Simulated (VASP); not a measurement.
# WSeS in VASP: a series of runs

Aim: see how the results for WSeS move with the level of theory and the settings. Levels: PBE, r2SCAN+rVV10. Tasks: phonons.

Everything below comes from runs of VASP 6.6.1. Logs are shortened: lines on timing, memory, paths and dates and some standing lists are left out, and cuts for length are marked.

### Step 1. The structure

The cell holds a slab with vacuum, 3 atoms: a = 3.254 Å, b = 3.254 Å, c = 21.321 Å, α = 90.00°, β = 90.00°, γ = 120.00°.

The cell was built by a generator and needn't be a form met in nature.

### Step 2. Phonons, PBE

Contents of POSCAR:

```
WSeS
1.0
    3.2535666861      0.0000000000      0.0000000000
   -1.6267833430      2.8176714052      0.0000000000
    0.0000000000      0.0000000000     21.3211447300
  W               S               Se
     1     1     1
Direct
     0.0000000000000000    1.0000000000000000    0.5027975165931962
     0.3333333300000021    0.6666666699999979    0.5748546599528380
     0.3333333300000021    0.6666666699999979    0.4223478234539658
```

Contents of INCAR.step1:

```
SYSTEM = WSeS
ALGO = Fast
EDIFF = 1E-8
EDIFFG = -0.002
ENCUT = 600
GGA = PE
IBRION = 2
ISIF = 2
ISMEAR = 0
LASPH = .TRUE.
LATTICE_CONSTRAINTS = .TRUE. .TRUE. .FALSE.
LCHARG = .FALSE.
LREAL = .FALSE.
LWAVE = .FALSE.
NELM = 80
NSW = 40
PREC = Accurate
SIGMA = 0.03
```

Contents of INCAR.step2:

```
SYSTEM = WSeS
ALGO = Fast
EDIFF = 1E-8
ENCUT = 600
GGA = PE
IBRION = 6
ISIF = 2
ISMEAR = 0
LASPH = .TRUE.
LATTICE_CONSTRAINTS = .TRUE. .TRUE. .FALSE.
LCHARG = .FALSE.
LREAL = .FALSE.
LWAVE = .FALSE.
NELM = 80
NFREE = 2
NSW = 1
POTIM = 0.015
PREC = Accurate
SIGMA = 0.03
```

Contents of KPOINTS:

```
k-points
0
G
  12 12 1
  0 0 0
```

Potentials or basis: VASP PAW PBE potentials, release 64 (W_sv, S, Se).

Launch:

```console
$ cat potpaw_PBE.64/W_sv/POTCAR potpaw_PBE.64/S/POTCAR potpaw_PBE.64/Se/POTCAR > POTCAR
$ cp INCAR.step1 INCAR
$ mpirun -np 1 vasp_std > vasp.out
$ cp CONTCAR POSCAR
$ cp INCAR.step2 INCAR
$ mpirun -np 1 vasp_std > vasp.out
```

OUTCAR:

```text
SYSTEM = WSeS
   EDIFF = 1E-8
   ENCUT = 600
   GGA = PE
   IBRION = 6
   ISIF = 2
   ISMEAR = 0
   LASPH = .TRUE.
   LREAL = .FALSE.
   NELM = 80
   NFREE = 2
   NSW = 1
   POTIM = 0.015
   PREC = Accurate

 ion  position               nearest neighbor table
   1  0.000  0.000  0.503-   2 2.43   2 2.43   2 2.43   3 2.54   3 2.54   3 2.54
   2  0.333  0.667  0.575-   1 2.43   1 2.43   1 2.43
   3  0.333  0.667  0.422-   1 2.54   1 2.54   1 2.54

  LATTYP: Found a hexagonal cell.
 ALAT       =     3.2535666861
 C/A-ratio  =     6.5531605118

  Lattice vectors:

 A1 = (   3.2535666861,   0.0000000000,   0.0000000000)
 A2 = (  -1.6267833430,   2.8176714052,   0.0000000000)
 A3 = (   0.0000000000,   0.0000000000,  21.3211447300)

Analysis of symmetry for initial positions (statically):
=====================================================================
 Subroutine PRICEL returns:
 Original cell was already a primitive cell.

 Routine SETGRP: Setting up the symmetry group for a
 hexagonal supercell.

 Subroutine GETGRP returns: Found  6 space group operations
 (whereof  6 operations were pure point group operations)
 out of a pool of 24 trial point group operations.

The static configuration has the point symmetry C_3v.

Analysis of symmetry for dynamics (positions and initial velocities):
=====================================================================
 Subroutine PRICEL returns:
 Original cell was already a primitive cell.

 Routine SETGRP: Setting up the symmetry group for a
 hexagonal supercell.

 Subroutine GETGRP returns: Found  6 space group operations
 (whereof  6 operations were pure point group operations)
 out of a pool of 24 trial point group operations.

The dynamic configuration has the point symmetry C_3v.

 Subroutine INISYM returns: Found  6 space group operations
 (whereof  6 operations are pure point group operations),
 and found     1 'primitive' translations

----------------------------------------------------------------------------------------

                                     Primitive cell

  volume of cell :     195.4612

  direct lattice vectors                    reciprocal lattice vectors
     3.253566686  0.000000000  0.000000000     0.307355003  0.177451494  0.000000000
    -1.626783343  2.817671405  0.000000000     0.000000000  0.354902988  0.000000000
     0.000000000  0.000000000 21.321144730     0.000000000  0.000000000  0.046901797

  length of vectors
     3.253566686  3.253566688 21.321144730     0.354902988  0.354902988  0.046901797

  position of ions in fractional coordinates (direct lattice)
     0.000000000  0.000000000  0.502797517
     0.333333330  0.666666670  0.574854660
     0.333333330  0.666666670  0.422347823

  ion indices of the primitive-cell ions
   primitive index   ion index
                 1           1
                 2           2
                 3           3

----------------------------------------------------------------------------------------

 KPOINTS: k-points

Automatic generation of k-mesh.
 Grid dimensions read from file:
 generate k-points for:   12   12    1

 Generating k-lattice:

  Cartesian coordinates                     Fractional coordinates (reciprocal lattice)
     0.025612917  0.014787624  0.000000000     0.083333333 -0.000000000  0.000000000
     0.000000000  0.029575249  0.000000000     0.000000000  0.083333333  0.000000000
     0.000000000  0.000000000  0.046901797     0.000000000  0.000000000  1.000000000

  Length of vectors
     0.029575249  0.029575249  0.046901797

  Shift w.r.t. Gamma in fractional coordinates (k-lattice)
     0.000000000  0.000000000  0.000000000

 Subroutine IBZKPT returns following result:
 ===========================================

 Found     19 irreducible k-points:

 Following reciprocal coordinates:
            Coordinates               Weight
  0.000000  0.000000  0.000000      1.000000
  0.083333 -0.000000  0.000000      6.000000
  0.166667  0.000000  0.000000      6.000000
  0.250000  0.000000  0.000000      6.000000
  0.333333  0.000000  0.000000      6.000000
  0.416667  0.000000  0.000000      6.000000
[... 11 lines left out ...]
  0.333333  0.250000  0.000000     12.000000
  0.333333  0.333333  0.000000      2.000000
   k-points           NKPTS =     19   k-points in BZ     NKDIM =     19   number of bands    NBANDS=     17
   number of dos      NEDOS =    301   number of ions     NIONS =      3
   total plane-waves  NPLWV = 141120
   dimension x,y,z NGX =    28 NGY =   28 NGZ =  180
   dimension x,y,z NGXF=    56 NGYF=   56 NGZF=  360
   ions per type =               1   1   1
   NGX,Y,Z   is equivalent  to a cutoff of  14.31, 14.31, 14.04 a.u.
   NGXF,Y,Z  is equivalent  to a cutoff of  28.61, 28.61, 28.07 a.u.
 SYSTEM =  WSeS
   PREC   = accura    normal or accurate (medium, high low for compatibility)
   ISTART =      0    job   : 0-new  1-cont  2-samecut
   ICHARG =      2    charge: 1-file 2-atom 10-const
   ISPIN  =      1    spin polarized calculation?
   LNONCOLLINEAR =      F non collinear calculations
   LSORBIT =      F    spin-orbit coupling
   LASPH  =      T    aspherical Exc in radial PAW
   ENCUT  =  600.0 eV  44.10 Ry    6.64 a.u.   6.50  6.50 42.58*2*pi/ulx,y,z
   NELM   =     80;   NELMIN=  2; NELMDL=  0     # of ELM steps
   EDIFF  = 0.1E-07   stopping-criterion for ELM
   LREAL  =      F    real-space projection
   EDIFFG = 0.1E-06   stopping-criterion for IOM
   NSW    =     73    number of steps for IOM
   IBRION =      6    ionic relax: 0-MD 1-quasi-New 2-CG
   NFREE  =      2    steps in history (QN), initial steepest desc. (CG)
   ISIF   =      2    stress and relaxation
   ISYM   =      2    0-nonsym 1-usesym 2-fastsym
   POTIM  = 0.0150    time-step for ionic-motion
   TEBEG  =    0.0;   TEEND  =   0.0 temperature during run
   PSTRESS=    0.0 pullay stress
   NELECT =      26.0000    total number of electrons
   NUPDOWN=      -1.0000    fix difference up-down
   EMIN   =  10.00;   EMAX   =-10.00  energy-range for DOS
   EFERMI =   0.00;   METHOD = LEGACY
   ISMEAR =     0;   SIGMA  =   0.03  broadening in eV -4-tet -1-fermi 0-gaus
   EFERMI_NEDOS =   21; number of points for ismear=-14 and -15
   IALGO  =     68    algorithm
   IMIX   =      4    mixing-type and parameters
     AMIX     =   0.40;   BMIX     =  1.00
     AMIX_MAG =   1.60;   BMIX_MAG =  1.00
  volume/ion in A,a.u.               =      65.15       439.68
  Fermi-wavevector in a.u.,A,eV,Ry     =   0.835691  1.579227  9.502031  0.698380
  Thomas-Fermi vector in A             =   1.949291
   LORBIT       =      0    0 simple, 1 ext, 2 COOP (PROOUT), +10 PAW based schemes
   GGA     = PE    functional components
   LHFCALC =     F    Hartree Fock is set to
   AEXX    =    0.0000 exact exchange contribution
   IVDW    =     0    specifies the selected vdW correction
   LEPSILON=     F    determine dielectric tensor
   LRPA    =     F    only Hartree local field effects (RPA)
 finite differences with symmetry
 non-spin polarized calculation
 RMM-DIIS sequential band-by-band and
 Gauss-broadening in eV      SIGMA  =   0.03
  energy-cutoff  :      600.00
  volume of cell :      195.46
 maximum number of plane-waves:      6577
 NGX is ok and might be reduce to    28
   NGX = 13   NGY = 13   NGZ = 85

--------------------------------------- Ionic step        1  -------------------------------------------

 number of electron      25.9999999 magnetization

 Free energy of the ion-electron system (eV)
  ---------------------------------------------------
  ext. energy  EPLUGINS =         0.00000000
  ---------------------------------------------------
  free energy    TOTEN  =       -22.61977767 eV

  energy without entropy =      -22.61977767  energy(sigma->0) =      -22.61977767

------------------------ aborting loop because EDIFF is reached ----------------------------------------

  FORCE on cell =-STRESS in cart. coord.  units (eV):
  Direction    XX          YY          ZZ          XY          YZ          ZX
  --------------------------------------------------------------------------------------
  -------------------------------------------------------------------------------------
  Total       -0.0003956     -0.0003956     -0.0068187     -0.0000000      0.0000000      0.0000000
  in kB       -0.0032425     -0.0032425     -0.0558925     -0.0000000      0.0000000      0.0000000
  external PRESSURE =      -0.0207925 kB  Pullay stress =       0.0000000 kB
[... 92 lines left out ...]
  FREE ENERGIE OF THE ION-ELECTRON SYSTEM (eV)
  ---------------------------------------------------
  free  energy   TOTEN  =       -22.6176323755 eV

  energy  without entropy=      -22.6176323755  energy(sigma->0) =      -22.61763238

[... ionic steps 4 to 10 ...]

--------------------------------------- Ionic step       11  -------------------------------------------

 number of electron      25.9999999 magnetization

------------------------ aborting loop because EDIFF is reached ----------------------------------------
[... 69 lines left out ...]
--------------------------------------- Ionic step       13  -------------------------------------------

 number of electron      25.9999999 magnetization

 Free energy of the ion-electron system (eV)
  ---------------------------------------------------
  ext. energy  EPLUGINS =         0.00000000
  ---------------------------------------------------
  free energy    TOTEN  =       -22.61800027 eV

  energy without entropy =      -22.61800027  energy(sigma->0) =      -22.61800027

 E-fermi :  -1.7885     XC(G=0):  -3.6872

 val. band max:       -1.9702774345   @ k =   0.3333   0.3333   0.0000
 cond. band min:      -0.2589974065   @ k =   0.3333   0.3333   0.0000
 fundamental gap:      1.7112800279
 Fermi energy:        -1.7884822791

 k-point     1 :       0.0000    0.0000    0.0000
  band No.  band energies     occupation
      1     -76.0154      2.00000
      2     -40.2383      2.00000
      3     -40.1102      2.00000
      4     -40.1102      2.00000
      5     -16.6583      2.00000
      6     -15.2147      2.00000
[... 399 lines left out ...]
  FREE ENERGIE OF THE ION-ELECTRON SYSTEM (eV)
  ---------------------------------------------------
  free  energy   TOTEN  =       -22.6180002696 eV

  energy  without entropy=      -22.6180002696  energy(sigma->0) =      -22.61800027

 INTERNAL STRAIN TENSORS FROM DISPLACED ATOMS
 ============================================

 INTERNAL STRAIN TENSOR FOR ION    1 for displacements in x,y,z  (eV/Angst):
          X           Y           Z          XY          YZ          ZX
  --------------------------------------------------------------------------------
  x    -0.00000     0.00000     0.00000    -6.63736     0.00000     0.16053
  y    -6.63736     6.63736    -0.00000     0.00000     0.16052     0.00000
  z     0.13960     0.13960    -1.37042     0.00000    -0.00000    -0.00000

 INTERNAL STRAIN TENSOR FOR ION    3 for displacements in x,y,z  (eV/Angst):
          X           Y           Z          XY          YZ          ZX
  --------------------------------------------------------------------------------
  x     0.00000    -0.00000    -0.00000     2.97072     0.00000    14.28633
  y     2.97072    -2.97072     0.00000    -0.00000    14.28634     0.00000
  z    10.63051    10.63051    29.99472     0.00000     0.00000     0.00000

 Eigenvectors and eigenvalues of the dynamical matrix
 ----------------------------------------------------

   1 f  =   12.188688 THz    76.583788 2PiTHz  406.570885 cm-1    50.408343 meV
             X         Y         Z           dx          dy          dz
      0.000000  0.000000 10.720219     0.000000   -0.000000   -0.408924
     -0.000000  1.878448 12.256559    -0.000000    0.000000    0.911547
     -0.000000  1.878448  9.004939    -0.000000    0.000000    0.043166
[... 25 lines left out ...]
   6 f  =    5.890503 THz    37.011123 2PiTHz  196.486035 cm-1    24.361153 meV
             X         Y         Z           dx          dy          dz
      0.000000  0.000000 10.720219    -0.402091    0.004717    0.000000
     -0.000000  1.878448 12.256559    -0.358901    0.004210   -0.000000
     -0.000000  1.878448  9.004939     0.842244   -0.009881   -0.000000

   7 f/i=    0.000738 THz     0.004634 2PiTHz    0.024604 cm-1     0.003050 meV
             X         Y         Z           dx          dy          dz
      0.000000  0.000000 10.720219     0.000000   -0.000000   -0.789656
     -0.000000  1.878448 12.256559     0.000000   -0.000000   -0.329742
     -0.000000  1.878448  9.004939     0.000000   -0.000000   -0.517411

   8 f/i=    0.000975 THz     0.006126 2PiTHz    0.032524 cm-1     0.004033 meV
             X         Y         Z           dx          dy          dz
      0.000000  0.000000 10.720219    -0.362578    0.701488   -0.000000
     -0.000000  1.878448 12.256559    -0.151372    0.292864   -0.000000
     -0.000000  1.878448  9.004939    -0.237600    0.459690   -0.000000

   9 f/i=    0.000975 THz     0.006126 2PiTHz    0.032524 cm-1     0.004033 meV
             X         Y         Z           dx          dy          dz
      0.000000  0.000000 10.720219    -0.701488   -0.362578    0.000000
     -0.000000  1.878448 12.256559    -0.292864   -0.151372    0.000000
     -0.000000  1.878448  9.004939    -0.459690   -0.237600    0.000000

 ELASTIC MODULI CONTR FROM IONIC RELAXATION (kBar)
 Direction    XX          YY          ZZ          XY          YZ          ZX
 --------------------------------------------------------------------------------
 XX        -122.9910    -85.0469   -285.1607     -0.0000      4.3645      0.0000
 YY         -85.0469   -122.9910   -285.1607     -0.0000     -4.3645     -0.0000
 ZZ        -285.1607   -285.1607   -782.6030     -0.0000     -0.0000     -0.0000
 XY          -0.0000     -0.0000     -0.0000    -18.9721     -0.0000      4.3645
 YZ           4.3645     -4.3645     -0.0000     -0.0000   -382.6297     -0.0000
 ZX           0.0000     -0.0000     -0.0000      4.3645     -0.0000   -382.6293
 --------------------------------------------------------------------------------
```

It took 29 min on 1 thread of Intel Xeon Platinum 8488C (Sapphire Rapids), shared host; peak memory 0.77 GiB.

What came out:

- Highest phonon frequency at Γ, LO-TO splitting left out: 407 cm⁻¹

Phonon frequencies in cm⁻¹ (negative: imaginary):
```tsv
q point	frequencies
(0.000, 0.000, 0.000)	0 0 0 196 196 274 320 320 407
```

Spin-orbit coupling is left out, which matters for the levels of W.

(Part 1 of 2 ends here.)
